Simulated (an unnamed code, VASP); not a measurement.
# Al4Cl: VASP beside the unnamed code, part 2 of 2

One calculation is typed for both programs; each brings its own data sets. How far apart do they land? The structure shown is the start of the unnamed-code relaxation below; VASP solves that cell, so the two are compared at the walk's first step.

VASP 6.6.1 and the unnamed code.

So far. Step 3 (VASP: single point, PBE, start cell, pair 1): The run ends at a pressure of 3.01 GPa, with forces up to 0.27 eV/Å.

### Step 6. VASP: single point, PBE, start cell, pair 2

Level of this step: PBE; plane waves and PAW (Al, Cl) (VASP).

The same cell, functional, mesh and smearing now go to VASP, with its own data sets.

The input, INCAR:

```
SYSTEM = Al8Cl
PREC = Accurate
ENCUT = 400
EDIFF = 1E-06
NELM = 120
ISMEAR = 1
SIGMA = 0.15
LREAL = .FALSE.
ALGO = Normal
GGA = PE
NBANDS = 24
LORBIT = 11
LWAVE = .FALSE.
LCHARG = .FALSE.
ISIF = 2
LDIPOL = .TRUE.
IDIPOL = 3
DIPOL = 0.5 0.5 0.487
LVHAR = .TRUE.
LASPH = .TRUE.
GGA_COMPAT = .FALSE.
NELMDL = -8
KPAR = 4
```

The input, POSCAR:

```
Al8Cl
1.0
    5.7146279101      0.0000000000      0.0000000000
    1.4286619786      2.4745030397      0.0000000000
    0.0000000000      0.0000000000     23.7849174565
Al Cl
8 1
Direct
    0.0000000000      0.9999997822      0.3153929802
    0.4999996850      0.0000000972      0.3153929802
    0.1666665889      0.3333331933      0.4134790048
    0.6666662738      0.3333335084      0.4134790048
    0.8333319607      0.6666678215      0.5115659965
    0.3333322758      0.6666675064      0.5115659965
    0.0000000000      0.9999997822      0.6096529881
    0.4999996850      0.0000000972      0.6096529881
    0.1666665889      0.3333331933      0.6846070006
```

The input, KPOINTS:

```
Automatic mesh
0
Gamma
6 12 1
0 0 0
```

PAW data sets: Al and Cl (PBE family, release 64).

Command:

```sh
mpirun -np 4 vasp_std
```

Numbers of over 12 decimals in the logs are rounded to 6 here.

The log of the run:

```text
[banner, memory and clock lines left out]
running    4 mpi-ranks, on    1 nodes
[...]
LDA part: xc-table for (Slater+PW92), standard interpolation
 POSCAR, INCAR and KPOINTS ok, starting setup
[...]
entering main loop
       N       E                     dE             d eps       ncg     rms          rms(c)
DAV:   1     0.116525418237E+03    0.11653E+03   -0.87687E+03  1200   0.767E+02
DAV:   2    -0.186910773727E+02   -0.13522E+03   -0.12571E+03  1728   0.154E+02
DAV:   3    -0.325400334989E+02   -0.13849E+02   -0.13073E+02  1704   0.453E+01
DAV:   4    -0.330013176355E+02   -0.46128E+00   -0.46035E+00  1552   0.103E+01
[...]
DAV:  29    -0.316037384984E+02   -0.11528E-05   -0.53608E-08   968   0.116E-03    0.883E-04
DAV:  30    -0.316037411985E+02   -0.27002E-05   -0.15875E-07  1024   0.128E-03    0.688E-04
DAV:  31    -0.316037416612E+02   -0.46268E-06   -0.25840E-08   968   0.761E-04
   1 F= -.31603742E+02 E0= -.31603218E+02  d E =-.157247E-02
```

Parts of OUTCAR (step 6):

```text
  Total        0.1732839      2.0473654      1.4193838      1.6230147      0.0726661     -0.1258613
  in kB        0.8254508      9.7527781      6.7613406      7.7313517      0.3461502     -0.5995499
  external PRESSURE =       5.7798565 kB  Pullay stress =       0.0000000 kB

 POSITION                                       TOTAL-FORCE (eV/Angst)
 -----------------------------------------------------------------------------------
      1.42866      2.47450      7.50160        -0.008238      0.004756      0.011770
      2.85731      0.00000      7.50160         0.020685     -0.011942     -0.042692
      1.42866      0.82483      9.83456         0.050926     -0.029402      0.135037
      4.28597      0.82483      9.83456        -0.055385      0.031977      0.039762
      5.71463      1.64967     12.16756         0.126648     -0.073120     -0.155317
      2.85731      1.64967     12.16756        -0.103789      0.059922      0.130849
      1.42866      2.47450     14.50055        -0.545531      0.314962     -0.616824
      2.85731      0.00000     14.50055         0.518229     -0.299200     -0.620549
      1.42866      0.82483     16.28332        -0.003545      0.002047      1.117965
 -----------------------------------------------------------------------------------
    total drift:                                0.000254      0.000371      0.000005

  FREE ENERGIE OF THE ION-ELECTRON SYSTEM (eV)
  ---------------------------------------------------
  free  energy   TOTEN  =       -31.6037416612 eV

  energy  without entropy=      -31.6021691932  energy(sigma->0) =      -31.60321751

[... 3 further parts left out ...]
[key lines of the parts left out:]
E-fermi :   1.3693
```

The run ends at a pressure of 0.58 GPa, with forces up to 1.1 eV/Å.

### Step 7. Comparison

Forces (eV/Å; atoms numbered as in POSCAR):

| atom | unnamed code x, y, z | VASP x, y, z |
| --- | --- | --- |
| Al1 | -0.008, 0.005, 0.011 | -0.008, 0.005, 0.012 |
| Al2 | 0.021, -0.012, -0.043 | 0.021, -0.012, -0.043 |
| Al3 | 0.051, -0.029, 0.135 | 0.051, -0.029, 0.135 |
| Al4 | -0.055, 0.032, 0.039 | -0.055, 0.032, 0.040 |
| Al5 | 0.126, -0.073, -0.153 | 0.127, -0.073, -0.155 |
| Al6 | -0.104, 0.060, 0.131 | -0.104, 0.060, 0.131 |
| Al7 | -0.550, 0.317, -0.622 | -0.546, 0.315, -0.617 |
| Al8 | 0.523, -0.302, -0.623 | 0.518, -0.299, -0.621 |
| Cl9 | -0.004, 0.002, 1.124 | -0.004, 0.002, 1.118 |

The forces differ by 2.2 meV/Å r.m.s., which is 0.7 % of the r.m.s. force of 0.326 eV/Å (both taken over all components). Where the cell holds vacuum, a pressure given here is an average over it and none of the material.

### Step 8. The unnamed code: relaxation, PBE

The two programs are compared at the cell with which this relaxation starts, whose forces are those of its first step. This pair takes another composition, Al16Cl, with 17 atoms.

The structure compared here is the start of the unnamed-code relaxation; VASP solves that cell, so the two are compared at the walk's first step.

The input, input.yaml:

```yaml
crystal:
  lattice:
    - [5.7146279101, 0.0, 0.0]
    - [2.8573139551, 4.9490160815, 0.0]
    - [0.0, 0.0, 23.7849174565]
  atoms:
    - { symbol: Al, position: [0.0, 0.0, 0.315393] }
    - { symbol: Al, position: [0.5, 0.0, 0.315393] }
    - { symbol: Al, position: [0.0, 0.5, 0.315393] }
    - { symbol: Al, position: [0.5, 0.5, 0.315393] }
    - { symbol: Al, position: [0.166667, 0.166667, 0.413479] }
    - { symbol: Al, position: [0.666667, 0.166667, 0.413479] }
    - { symbol: Al, position: [0.166667, 0.666667, 0.413479] }
    - { symbol: Al, position: [0.666667, 0.666667, 0.413479] }
    - { symbol: Al, position: [0.833333, 0.333333, 0.511566] }
    - { symbol: Al, position: [0.333333, 0.333333, 0.511566] }
    - { symbol: Al, position: [0.833333, 0.833333, 0.511566] }
    - { symbol: Al, position: [0.333333, 0.833333, 0.511566] }
    - { symbol: Al, position: [0.0, 0.0, 0.609653] }
    - { symbol: Al, position: [0.5, 0.0, 0.609653] }
    - { symbol: Al, position: [0.0, 0.5, 0.609653] }
    - { symbol: Al, position: [0.5, 0.5, 0.609653] }
    - { symbol: Cl, position: [0.166667, 0.166667, 0.684607] }
  periodic: [true, true, false]
kpoints:
  mp_grid: { grid: [6, 6, 1] }
hamiltonian:
  xc: pbe
  pseudopotentials: { kind: paw, paw: { folder: soft_1 } }
scf:
  occupations: { method: methfessel_paxton, width: 0.15 }
output:
  forces: true
  eigenvalues: true
relax:
  adjacent_minimum: "off"
  f_tol: 0.003
  max_steps: 120
  constraints: [{ sites: [0, 1, 2, 3, 4, 5, 6, 7] }]
```

Command:

```sh
dft run input.yaml --threads 8 --pin off --max-ram 20480MiB --backend cpu --events-out ev --progress --plain --runs-dir out
```

The log of the run:

```text
[...]
SCF iter   6: F=-9678.325689 eV  HF=-9678.325688 eV  |F-HF|=2.69e-7  |Δ(HF+E_count)|=   2.28e-6  S|Δr|=    0.00e0  Δρ=2.99e-6  dr2=1.48e-7  ethr=3.14e-9  ⟨swp⟩=27.0  Hψ=2921  notcnv=0
SCF 4 converged in 6 iterations: F = -9678.325689 eV  dr2 = 1.48e-7
[...]
- { symbol: Al, position: [0.666667, 0.166667, 0.237760] }
    - { symbol: Al, position: [0.166667, 0.666667, 0.237760] }
    - { symbol: Al, position: [0.666667, 0.666667, 0.237760] }
[...]
- { symbol: Al, position: [-0.00320409, -0.00320409, 0.349628] }
    - { symbol: Al, position: [0.506408, -0.00320409, 0.349628] }
    - { symbol: Al, position: [-0.00320409, 0.506408, 0.349628] }
    - { symbol: Al, position: [0.500000, 0.500000, 0.347466] }
    - { symbol: Cl, position: [0.166667, 0.166667, 0.399016] }
[key lines of the parts left out:]
SCF converged after 5 iterations
Free energy (F): -9678.326249 eV
Fermi energy:    -4.257038 eV
```

It took 61 s on 8 threads of Arm Neoverse N1, shared host; peak memory 2 GiB.

### Step 9. VASP: single point, PBE, start cell, pair 3

The same cell, functional, mesh and smearing now go to VASP, with its own data sets.

INCAR, as its differences from that of step 6:

```diff
@@ -1,2 +1,2 @@
-SYSTEM = Al8Cl
+SYSTEM = Al16Cl
 PREC = Accurate
@@ -10,3 +10,3 @@
 GGA = PE
-NBANDS = 24
+NBANDS = 44
 LORBIT = 11
@@ -17,3 +17,3 @@
 IDIPOL = 3
-DIPOL = 0.5 0.5 0.487
+DIPOL = 0.5 0.5 0.475
 LVHAR = .TRUE.
```

The input, POSCAR:

```
Al16Cl
1.0
    5.7146279101      0.0000000000      0.0000000000
    2.8573139551      4.9490160815      0.0000000000
    0.0000000000      0.0000000000     23.7849174565
Al Cl
16 1
Direct
    0.0000000099      0.0000000018      0.3153929802
    0.4999999962      0.0000000018      0.3153929802
    0.0000000099      0.4999999881      0.3153929802
    0.5000000053      0.4999999972      0.3153929802
    0.1666666720      0.1666666639      0.4134790048
    0.6666666674      0.1666666730      0.4134790048
    0.1666666811      0.6666666593      0.4134790048
    0.6666666674      0.6666666593      0.4134790048
    0.8333333295      0.3333333351      0.5115659965
    0.3333333432      0.3333333351      0.5115659965
    0.8333333387      0.8333333306      0.5115659965
    0.3333333432      0.8333333214      0.5115659965
    0.0000000099      0.0000000018      0.6096529881
    0.4999999962      0.0000000018      0.6096529881
    0.0000000099      0.4999999881      0.6096529881
    0.5000000053      0.4999999972      0.6096529881
    0.1666666720      0.1666666639      0.6846070006
```

The input, KPOINTS:

```
Automatic mesh
0
Gamma
6 6 1
0 0 0
```

Command:

```sh
mpirun -np 4 vasp_std
```

The log of the run:

```text
[banner, memory and clock lines left out]
running    4 mpi-ranks, on    1 nodes
[...]
|                                                                             |
|               ----> ADVICE to this user running VASP <----                  |
|                                                                             |
|     You have a (more or less) 'large supercell' and for larger cells it     |
|     might be more efficient to use real-space projection operators.         |
|     Therefore, try LREAL= Auto in the INCAR file.                           |
|     Mind: For very accurate calculation, you might also keep the            |
|     reciprocal projection scheme (i.e. LREAL=.FALSE.).                      |
|                                                                             |

 LDA part: xc-table for (Slater+PW92), standard interpolation
 POSCAR, INCAR and KPOINTS ok, starting setup
[...]
entering main loop
       N       E                     dE             d eps       ncg     rms          rms(c)
DAV:   1     0.186056355162E+03    0.18606E+03   -0.15391E+04   616   0.745E+02
DAV:   2    -0.415654614698E+02   -0.22762E+03   -0.21791E+03   876   0.150E+02
DAV:   3    -0.621678712522E+02   -0.20602E+02   -0.19929E+02   824   0.407E+01
DAV:   4    -0.630596621841E+02   -0.89179E+00   -0.88945E+00   792   0.102E+01
[...]
DAV:  30    -0.602666807915E+02   -0.65162E-05   -0.31716E-07   540   0.186E-03    0.869E-04
DAV:  31    -0.602666903036E+02   -0.95121E-05   -0.59086E-07   524   0.160E-03    0.143E-03
DAV:  32    -0.602666912690E+02   -0.96539E-06   -0.45235E-08   500   0.757E-04
   1 F= -.60266691E+02 E0= -.60263566E+02  d E =-.937520E-02
```

From OUTCAR (step 9):

```text
  Total       -2.5264691     -2.5264724      1.8399295     -0.0000000      0.0000000      0.0000000
  in kB       -6.0175002     -6.0175078      4.3823119     -0.0000000      0.0000000      0.0000000
  external PRESSURE =      -2.5508987 kB  Pullay stress =       0.0000000 kB

 POSITION                                       TOTAL-FORCE (eV/Angst)
 -----------------------------------------------------------------------------------
      0.00000      0.00000      7.50160        -0.123097     -0.071070     -0.005566
      2.85731      0.00000      7.50160         0.123097     -0.071070     -0.005566
      1.42866      2.47451      7.50160         0.000000      0.142141     -0.005566
      4.28597      2.47451      7.50160         0.000000     -0.000000     -0.008118
      1.42866      0.82484      9.83456         0.000000      0.000000      0.161538
      4.28597      0.82484      9.83456         0.000000      0.007743      0.089413
      2.85731      3.29934      9.83456         0.006706     -0.003872      0.089413
      5.71463      3.29934      9.83456        -0.006706     -0.003872      0.089413
      5.71463      1.64967     12.16756         0.034613     -0.019984      0.033395
      2.85731      1.64967     12.16756        -0.034613     -0.019984      0.033395
      7.14328      4.12418     12.16756         0.000000      0.000000     -0.426087
      4.28597      4.12418     12.16756         0.000000      0.039968      0.033395
      0.00000      0.00000     14.50055        -0.683343     -0.394529     -0.483882
      2.85731      0.00000     14.50055         0.683343     -0.394529     -0.483882
[...]
-----------------------------------------------------------------------------------
    total drift:                               -0.000000      0.000012     -0.000371

  FREE ENERGIE OF THE ION-ELECTRON SYSTEM (eV)
  ---------------------------------------------------
  free  energy   TOTEN  =       -60.2666912690 eV

  energy  without entropy=      -60.2573160676  energy(sigma->0) =      -60.26356620

[... 3 further parts left out ...]
[key lines of the parts left out:]
E-fermi :   1.1201
```

The run ends at a pressure of -0.26 GPa, with forces up to 1.7 eV/Å.

### Step 10. Comparison

Forces on 7 of the 17 atoms, those with the largest forces and the largest differences (eV/Å; atoms numbered as in POSCAR):

```csv
atom,"unnamed code x, y, z","VASP x, y, z"
Al5,"0.000, 0.000, 0.162","0.000, 0.000, 0.162"
Al11,"0.000, 0.000, -0.423","0.000, 0.000, -0.426"
Al13,"-0.688, -0.397, -0.487","-0.683, -0.395, -0.484"
Al14,"0.688, -0.397, -0.487","0.683, -0.395, -0.484"
Al15,"0.000, 0.794, -0.487","0.000, 0.789, -0.484"
Al16,"0.000, 0.000, -0.286","0.000, 0.000, -0.286"
Cl17,"0.000, 0.000, 1.667","0.000, 0.000, 1.658"
```

The forces differ by 1.9 meV/Å r.m.s., which is 0.6 % of the r.m.s. force of 0.334 eV/Å (both taken over all components). Where the cell holds vacuum, a pressure given here is an average over it and none of the material.

### Step 11. Results

| Quantity | Value |
| --- | --- |
| r.m.s. force difference (single point, PBE, start cell, pair 1) | 3.0 meV/Å |
| r.m.s. force difference (single point, PBE, start cell, pair 2) | 0.68 % of the r.m.s. force |
| r.m.s. force difference (single point, PBE, start cell, pair 3) | 0.57 % of the r.m.s. force |

In words: The r.m.s. force difference is 3.0 meV/Å (single point, PBE, start cell, pair 1), within the 12 meV/Å picked in this series as the mark of a large difference. 3 further pairs of this series are not shown here. Such differences can come from data sets, numerical settings and the points named under the comparisons, not from the functional's error against experiment.

[Lines on the potential files, build, host, timing and source positions are cut from VASP's logs without a mark.]

[Logs are printed without paths, hosts, clocks, repeated set-up lines and the standing remarks that a program may print on its own settings, such as how far it seeks lower states.]

[Hosts, paths, dates, database ids (printed as entryN), source tags and the programs' standing remarks are cut or masked in the printed files.]

[VASP runs that did not converge can be left out without a line of their own.]
